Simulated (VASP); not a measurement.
Given:

```xyz
3
Lattice="0.0000 2.5171 2.5171 2.5171 0.0000 2.5171 2.5171 2.5171 0.0000" Properties=species:S:1:pos:R:3 pbc="T T T"
Hf     0.0000     0.0000     0.0000
O      1.2586     1.2586     1.2586
O      3.7757     3.7757     3.7757
```

These are r2SCAN meta-GGA, VASP's PBE PAW potentials (set 64) (plane waves; VASP) values and carry that method's errors. Settings: 600 eV cut-off, 10×10×10 Γ-centred mesh, Gaussian smearing of 0.050 eV, potentials Hf_pv O.

Unless said otherwise, spin-orbit coupling is left out, though it shifts the bands of the heavy elements here.

Each row applies one change to this cell, which was relaxed at other settings and keeps the small stress of the first row; at a fixed cut-off the stress holds a Pulay part, so it need not integrate to ΔE exactly. Stress is in GPa, positive when the cell is compressed; gaps are those on the k-mesh, and 0.00 means metallic.

```tsv
change	ΔE (meV/atom)	σxx	σyy	σzz	largest shear component, with its sign (GPa)	largest force (eV/Å)	gap (eV)
none	0.0	-0.40	-0.40	-0.40	0.00	0.000	4.36
shear strain γ_xy = +0.5 % with the ions relaxed	0.1	-0.40	-0.40	-0.40	-0.38	0.001	4.36
shear strain γ_xy = -0.5 % with the ions relaxed	0.1	-0.40	-0.40	-0.40	0.38	0.001	4.36
shear strain γ_xy = +1.0 % with the ions relaxed	0.3	-0.39	-0.39	-0.39	-0.76	0.002	4.36
shear strain γ_xy = -1.0 % with the ions relaxed	0.2	-0.39	-0.39	-0.39	0.75	0.002	4.36
shear strain γ_xy = -3.0 % with the ions relaxed	…	…	…	…	…	…	…
```

### Question
Fill in the missing entries.

### Answer

- shear strain γ_xy = -3.0 % with the ions relaxed, ΔE (meV/atom): 2.3
- shear strain γ_xy = -3.0 % with the ions relaxed, σxx: -0.25
- shear strain γ_xy = -3.0 % with the ions relaxed, σyy: -0.25
- shear strain γ_xy = -3.0 % with the ions relaxed, σzz: -0.28
- shear strain γ_xy = -3.0 % with the ions relaxed, largest shear component, with its sign (GPa): 2.30
- shear strain γ_xy = -3.0 % with the ions relaxed, largest force (eV/Å): 0.000
- shear strain γ_xy = -3.0 % with the ions relaxed, gap (eV): 4.36

Failed runs are left out, and for metals the shear rows, which the mesh's noise covers.

The compound is HfO2 in the fluorite structure, the high-temperature cubic form, which is unstable at 0 K; the monoclinic form is the stable one.
